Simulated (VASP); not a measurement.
# GdIn (P4/mmm) in VASP: single point with LDA+U

Aim: the single point of GdIn with LDA+U.

Program: VASP 6.6.1. These are calculated values, not measurements. Logs are shortened: lines on timing, memory, paths and dates and some standing lists are left out, and cuts for length are marked.

## Step 1: The cell of the first run

The structure is tetragonal, space group P4/mmm (No. 123). Conventional cell: a = 3.441 Å, b = 3.441 Å, c = 4.510 Å, α = 90.00°, β = 90.00°, γ = 90.00°. Within 4.6 Å of Gd (site symmetry 4/mmm) lie 8 In at 3.32 Å and 6 Gd at 3.44 to 4.51 Å. In (site symmetry 4/mmm) has 8 Gd at 3.32 Å and 6 In at 3.44 to 4.51 Å within 4.6 Å.

## Step 2: Single point, LDA+U, collinear spin, ferromagnetic start

Input file INCAR:

```
  ALGO = All
  EDIFF = 1E-6
  ENCUT = 690
  GGA = CA
  GGA_COMPAT = False
  ISEARCH = 1
  ISIF = 2
  ISMEAR = 0
  ISPIN = 2
  KPAR = 4
  LASPH = True
  LCHARG = True
  LDAU = True
  LDAUJ = 0 0
  LDAUL = 3 -1
  LDAUPRINT = 1
  LDAUTYPE = 2
  LDAUU = 5 0
  LMAXMIX = 6
  LORBIT = 11
  LREAL = False
  LVHAR = True
  LWAVE = False
  MAGMOM = 8.02 0
  NBANDS = 26
  NELM = 300
  PREC = Accurate
  SIGMA = 0.05
```

Input file KPOINTS:

```
k-points
0
Gamma
  8 8 8
```

Input file POSCAR:

```
GdIn
1.0
    3.4408333881      0.0000000000      0.0000000000
    0.0000000000      3.4408333881      0.0000000000
    0.0000000000      0.0000000000      4.5099494766
Gd In
1 1
Direct
    0.0000000000      0.0000000000      0.0000000000
    0.5000000000      0.5000000000      0.5000000000
```

Potentials or basis: VASP PAW PBE potentials, release 64 (Gd, In_d).

Launch:

```
$ cat potpaw_PBE.64/Gd/POTCAR potpaw_PBE.64/In_d/POTCAR > POTCAR
$ mpirun -np 4 vasp_std > vasp.out
```

OUTCAR:

```text
EDIFF = 1E-6
   ENCUT = 690
   GGA = CA
   ISIF = 2
   ISMEAR = 0
   ISPIN = 2
   LASPH = True
   LORBIT = 11
   LREAL = False
   NELM = 300
   PREC = Accurate

 ion  position               nearest neighbor table
   1  0.000  0.000  0.000-   2 3.32   2 3.32   2 3.32   2 3.32   2 3.32   2 3.32   2 3.32   2 3.32

   2  0.500  0.500  0.500-   1 3.32   1 3.32   1 3.32   1 3.32   1 3.32   1 3.32   1 3.32   1 3.32

  LATTYP: Found a simple tetragonal cell.
 ALAT       =     3.4408333881
 C/A-ratio  =     1.3107142857

  Lattice vectors:

 A1 = (   3.4408333881,   0.0000000000,   0.0000000000)
 A2 = (   0.0000000000,   3.4408333881,   0.0000000000)
 A3 = (   0.0000000000,   0.0000000000,   4.5099494766)

Analysis of symmetry for initial positions (statically):
=====================================================================
 Subroutine PRICEL returns:
 Original cell was already a primitive cell.

 Routine SETGRP: Setting up the symmetry group for a
 simple tetragonal supercell.

 Subroutine GETGRP returns: Found 16 space group operations
 (whereof 16 operations were pure point group operations)
 out of a pool of 16 trial point group operations.

The static configuration has the point symmetry D_4h.

Analysis of symmetry for dynamics (positions and initial velocities):
=====================================================================
 Subroutine PRICEL returns:
 Original cell was already a primitive cell.

 Routine SETGRP: Setting up the symmetry group for a
 simple tetragonal supercell.

 Subroutine GETGRP returns: Found 16 space group operations
 (whereof 16 operations were pure point group operations)
 out of a pool of 16 trial point group operations.

The dynamic configuration has the point symmetry D_4h.

Analysis of structural, dynamic, and magnetic symmetry:
=====================================================================
 Subroutine PRICEL returns:
 Original cell was already a primitive cell.

 Routine SETGRP: Setting up the symmetry group for a
 simple tetragonal supercell.

 Subroutine GETGRP returns: Found 16 space group operations
 (whereof 16 operations were pure point group operations)
 out of a pool of 16 trial point group operations.

The overall configuration has the point symmetry D_4h.

 Subroutine INISYM returns: Found 16 space group operations
 (whereof 16 operations are pure point group operations),
 and found     1 'primitive' translations

----------------------------------------------------------------------------------------

                                     Primitive cell

  volume of cell :      53.3948

  direct lattice vectors                    reciprocal lattice vectors
     3.440833388  0.000000000  0.000000000     0.290627266  0.000000000  0.000000000
     0.000000000  3.440833388  0.000000000     0.000000000  0.290627266  0.000000000
     0.000000000  0.000000000  4.509949477     0.000000000  0.000000000  0.221731974

[... 116 lines left out ...]
   LEPSILON=     F    determine dielectric tensor
   LRPA    =     F    only Hartree local field effects (RPA)
 spin polarized calculation
 Gauss-broadening in eV      SIGMA  =   0.05
  energy-cutoff  :      690.00
  volume of cell :       53.39
 maximum number of plane-waves:      2236
 NGX is ok and might be reduce to    30
   NGX = 15   NGY = 15   NGZ = 19

atom =   1  type =  1  l = 3

 onsite density matrix

spin component  1

  0.9892 -0.0000 -0.0005 -0.0000 -0.0000 -0.0000  0.0000
 -0.0000  0.9892 -0.0000 -0.0000 -0.0000  0.0000 -0.0000
 -0.0005 -0.0000  0.9894 -0.0000 -0.0000 -0.0000 -0.0000
 -0.0000 -0.0000 -0.0000  0.9896 -0.0000 -0.0000 -0.0000
 -0.0000 -0.0000 -0.0000 -0.0000  0.9894  0.0000  0.0005
 -0.0000  0.0000 -0.0000 -0.0000  0.0000  0.9898  0.0000
  0.0000 -0.0000 -0.0000 -0.0000  0.0005  0.0000  0.9892

spin component  2

  0.0024 -0.0000 -0.0009 -0.0000  0.0000  0.0000  0.0000
 -0.0000  0.0035  0.0000 -0.0000 -0.0000  0.0000 -0.0000
 -0.0009  0.0000  0.0024 -0.0000  0.0000 -0.0000 -0.0000
 -0.0000 -0.0000 -0.0000  0.0028 -0.0000 -0.0000  0.0000
  0.0000 -0.0000  0.0000 -0.0000  0.0024 -0.0000  0.0009
  0.0000  0.0000 -0.0000 -0.0000 -0.0000  0.0042  0.0000
  0.0000 -0.0000 -0.0000  0.0000  0.0009  0.0000  0.0024

 occupancies and eigenvectors

  o =  0.0015  v =  0.0000  0.0000  0.0000  0.0000  0.0000  0.0000  0.0000  0.7052 -0.0000  0.7090  0.0000 -0.0000 -0.0000  0.0000      0.0000  0.0000  0.0000  0.0000  0.0000  0.0000  0.0000  0.0000  0.0000  0.0000  0.0000  0.0000  0.0000  0.0000
  o =  0.0015  v =  0.0000  0.0000  0.0000  0.0000  0.0000  0.0000  0.0000 -0.0000  0.0000 -0.0000  0.0000 -0.7090  0.0000  0.7052      0.0000  0.0000  0.0000  0.0000  0.0000  0.0000  0.0000  0.0000  0.0000  0.0000  0.0000  0.0000  0.0000  0.0000
  o =  0.0028  v =  0.0000  0.0000  0.0000  0.0000  0.0000  0.0000  0.0000  0.0000 -0.0000 -0.0000  1.0000  0.0000  0.0000  0.0000      0.0000  0.0000  0.0000  0.0000  0.0000  0.0000  0.0000  0.0000  0.0000  0.0000  0.0000  0.0000  0.0000  0.0000
  o =  0.0033  v =  0.0000  0.0000  0.0000  0.0000  0.0000  0.0000  0.0000  0.7090  0.0000 -0.7052 -0.0000 -0.0008 -0.0000 -0.0009      0.0000  0.0000  0.0000  0.0000  0.0000  0.0000  0.0000  0.0000  0.0000  0.0000  0.0000  0.0000  0.0000  0.0000
  o =  0.0033  v =  0.0000  0.0000  0.0000  0.0000  0.0000  0.0000  0.0000 -0.0009 -0.0000  0.0008  0.0000 -0.7052  0.0000 -0.7090      0.0000  0.0000  0.0000  0.0000  0.0000  0.0000  0.0000  0.0000  0.0000  0.0000  0.0000  0.0000  0.0000  0.0000
  o =  0.0035  v =  0.0000  0.0000  0.0000  0.0000  0.0000  0.0000  0.0000  0.0000 -1.0000 -0.0000 -0.0000  0.0000  0.0000  0.0000      0.0000  0.0000  0.0000  0.0000  0.0000  0.0000  0.0000  0.0000  0.0000  0.0000  0.0000  0.0000  0.0000  0.0000
  o =  0.0042  v =  0.0000  0.0000  0.0000  0.0000  0.0000  0.0000  0.0000 -0.0000 -0.0000  0.0000  0.0000 -0.0000 -1.0000  0.0000      0.0000  0.0000  0.0000  0.0000  0.0000  0.0000  0.0000  0.0000  0.0000  0.0000  0.0000  0.0000  0.0000  0.0000
  o =  0.9888  v =  0.0000 -0.0000  0.0000 -0.0000 -0.6119  0.0000  0.7909  0.0000  0.0000  0.0000  0.0000  0.0000  0.0000  0.0000      0.0000  0.0000  0.0000  0.0000  0.0000  0.0000  0.0000  0.0000  0.0000  0.0000  0.0000  0.0000  0.0000  0.0000
  o =  0.9888  v =  0.7909 -0.0000  0.6119  0.0000  0.0000  0.0000 -0.0000  0.0000  0.0000  0.0000  0.0000  0.0000  0.0000  0.0000      0.0000  0.0000  0.0000  0.0000  0.0000  0.0000  0.0000  0.0000  0.0000  0.0000  0.0000  0.0000  0.0000  0.0000
  o =  0.9892  v =  0.0000  1.0000 -0.0000 -0.0000 -0.0000 -0.0000  0.0000  0.0000  0.0000  0.0000  0.0000  0.0000  0.0000  0.0000      0.0000  0.0000  0.0000  0.0000  0.0000  0.0000  0.0000  0.0000  0.0000  0.0000  0.0000  0.0000  0.0000  0.0000
  o =  0.9896  v = -0.0000  0.0000  0.0000  1.0000  0.0000 -0.0000  0.0000  0.0000  0.0000  0.0000  0.0000  0.0000  0.0000  0.0000      0.0000  0.0000  0.0000  0.0000  0.0000  0.0000  0.0000  0.0000  0.0000  0.0000  0.0000  0.0000  0.0000  0.0000
  o =  0.9898  v = -0.0000 -0.0000  0.0000 -0.0000  0.7909  0.0000  0.6119  0.0000  0.0000  0.0000  0.0000  0.0000  0.0000  0.0000      0.0000  0.0000  0.0000  0.0000  0.0000  0.0000  0.0000  0.0000  0.0000  0.0000  0.0000  0.0000  0.0000  0.0000
  o =  0.9898  v =  0.6119 -0.0000 -0.7909  0.0000  0.0000  0.0000  0.0000  0.0000  0.0000  0.0000  0.0000  0.0000  0.0000  0.0000      0.0000  0.0000  0.0000  0.0000  0.0000  0.0000  0.0000  0.0000  0.0000  0.0000  0.0000  0.0000  0.0000  0.0000
  o =  0.9898  v = -0.0000  0.0000  0.0000  0.0000 -0.0000  1.0000 -0.0000  0.0000  0.0000  0.0000  0.0000  0.0000  0.0000  0.0000      0.0000  0.0000  0.0000  0.0000  0.0000  0.0000  0.0000  0.0000  0.0000  0.0000  0.0000  0.0000  0.0000  0.0000

 number of electron      31.0000000 magnetization       7.3908080

 Free energy of the ion-electron system (eV)
  ---------------------------------------------------
  ext. energy  EPLUGINS =         0.00000000
  ---------------------------------------------------
  free energy    TOTEN  =       -15.67203184 eV

  energy without entropy =      -15.66965929  energy(sigma->0) =      -15.67084556

 E-fermi :   5.3877     XC(G=0): -10.8700

 val. band max:        5.3733840596   @ k =   0.3750   0.1250   0.0000
 cond. band min:       5.3971377040   @ k =   0.2500   0.1250   0.3750
 fundamental gap:      0.0237536444
 Fermi energy:         5.3877247172

 spin component 1

 k-point     1 :       0.0000    0.0000    0.0000
  band No.  band energies     occupation
      1     -39.8182      1.00000
      2     -17.3451      1.00000
      3     -17.0672      1.00000
      4     -17.0672      1.00000
      5      -8.8148      1.00000
      6      -8.6722      1.00000
[... 1385 lines left out ...]
     25      13.2251      0.00000
     26      14.3084      0.00000

 [... further k-points ...]

------------------------ aborting loop because EDIFF is reached ----------------------------------------

  FORCE on cell =-STRESS in cart. coord.  units (eV):
  Direction    XX          YY          ZZ          XY          YZ          ZX
  --------------------------------------------------------------------------------------
  -------------------------------------------------------------------------------------
  Total       -1.1408168     -1.1408168     -1.6266651      0.0000000      0.0000000      0.0000000
  in kB      -34.2316272    -34.2316272    -48.8101066      0.0000000      0.0000000      0.0000000
  external PRESSURE =     -39.0911203 kB  Pullay stress =       0.0000000 kB

 VOLUME and BASIS-vectors are now :
 -----------------------------------------------------------------------------
  energy-cutoff  :      690.00
  volume of cell :       53.39
      direct lattice vectors                 reciprocal lattice vectors
     3.440833388  0.000000000  0.000000000     0.290627266  0.000000000  0.000000000
     0.000000000  3.440833388  0.000000000     0.000000000  0.290627266  0.000000000
     0.000000000  0.000000000  4.509949477     0.000000000  0.000000000  0.221731974

 POSITION                                       TOTAL-FORCE (eV/Angst)
 -----------------------------------------------------------------------------------
      0.00000      0.00000      0.00000         0.000000      0.000000      0.000000
      1.72042      1.72042      2.25497         0.000000      0.000000      0.000000
 -----------------------------------------------------------------------------------
    total drift:                                0.000000      0.000000      0.000000

  FREE ENERGIE OF THE ION-ELECTRON SYSTEM (eV)
  ---------------------------------------------------
  free  energy   TOTEN  =       -15.6720318399 eV

  energy  without entropy=      -15.6696597739  energy(sigma->0) =      -15.67084581

 total charge

# of ion       s       p       d       f       tot
--------------------------------------------------
    1        2.041   5.556   0.625   6.940  15.163
    2        0.914   0.752   9.831   0.000  11.497
--------------------------------------------------
tot          2.955   6.308  10.457   6.940  26.660

 magnetization (x)

# of ion       s       p       d       f       tot
--------------------------------------------------
    1        0.004  -0.057   0.184   6.901   7.032
    2       -0.017  -0.012   0.004   0.000  -0.025
--------------------------------------------------
tot         -0.013  -0.069   0.188   6.901   7.007
```

Wall time 3.1 min (4 MPI ranks of Intel Xeon Platinum 8259CL at 2.50GHz (Skylake/Cascade Lake), shared host); peak memory 0.64 GiB.

Results:

```
Free energy                                           : -15.6720 eV
Pressure                                              : -3.9 GPa
Net moment                                            : 7.39 μB per cell
Site moments                                          : Gd +7.03; In -0.03 μB
Valence electrons inside the program's atomic spheres : Gd 15.16; In 11.50
```

Stress tensor (GPa, compression positive):
```
-3.42  0.00  0.00
 0.00 -3.42  0.00
 0.00  0.00 -4.88
```

Levels at points of the mesh, in eV from the Fermi level:
Spin up:
| k point | band 17 | band 18 | band 19 | band 20 | band 21 | band 22 |
| --- | --- | --- | --- | --- | --- | --- |
| (0.00, 0.00, 0.00) | -7.50 | -1.18 | -0.76 | 0.65 | 3.39 | 3.39 |
| (0.50, 0.00, 0.00) | -4.84 | -3.82 | -1.35 | -0.19 | 1.79 | 3.65 |
| (0.50, 0.50, 0.00) | -4.12 | -0.53 | -0.53 | 0.47 | 0.87 | 0.87 |
| (0.00, 0.00, 0.50) | -6.46 | -4.37 | -0.72 | 1.77 | 1.79 | 1.79 |
| (0.50, 0.00, 0.50) | -5.43 | -1.80 | -0.96 | -0.56 | 2.40 | 2.89 |
| (0.50, 0.50, 0.50) | -2.57 | -2.33 | -2.33 | -1.95 | 3.33 | 4.18 |
Spin down:
```
           k point  band 10  band 11  band 12  band 13  band 14  band 15
(0.00, 0.00, 0.00)    -7.82    -0.54     0.17     0.67     2.14     2.23
(0.50, 0.00, 0.00)    -4.73    -3.53    -0.91     0.65     2.04     2.18
(0.50, 0.50, 0.00)    -3.93    -0.45    -0.45     0.96     1.60     1.60
(0.00, 0.00, 0.50)    -6.30    -3.93     0.24     2.10     2.15     2.27
(0.50, 0.00, 0.50)    -5.31    -1.63    -0.23    -0.13     2.17     2.18
(0.50, 0.50, 0.50)    -2.17    -2.14    -2.04    -2.04     2.23     2.23
```

Eigenvalues of the final occupation matrices:
```tsv
site	spin	trace	eigenvalues
site 1 f	1	6.93	0.99 0.99 0.99 0.99 0.99 0.99 0.99
site 1 f	2	0.02	0.00 0.00 0.00 0.00 0.00 0.00 0.00
```

Caveat: the cell stands under tension; the PAW data sets were made with another functional, which shifts forces and pressure a little; spin-orbit coupling is left out, which moves the levels of the heavy elements.
